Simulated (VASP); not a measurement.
Data:

```
Ag2LaGe2
1.0
   -2.18325     2.18325     5.48400
    2.18325    -2.18325     5.48400
    2.18325     2.18325    -5.48400
La Ag Ge
1 2 2
Direct
  0.00000   0.00000   0.00000
  0.75000   0.25000   0.50000
  0.25000   0.75000   0.50000
  0.38814   0.38814   0.00000
  0.61186   0.61186   0.00000
```

Method: PW91 GGA, VASP's PBE PAW potentials (set 64) (plane waves; VASP). Settings: 400 eV cut-off, 9×9×9 Γ-centred mesh, first-order Methfessel-Paxton smearing of 0.10 eV, potentials La Ag Ge_d.

Question: Give the stress tensor in GPa (positive for a compressed cell).

Answer: 
```
1.26  0.00  0.00
0.00  1.26  0.00
0.00  0.00  1.79
```
The pressure is its mean diagonal, 1.43 GPa.

The structure comes from a computed database's Ag2LaGe2 entry (I4/mmm); how it stands against other phases isn't given here. The cell was not relaxed at this level. The run is one of a series of settings (GGA = 91 against the base run), some of them coarse on purpose. The electron count is odd and the run is not spin-polarised, which forces a metal.
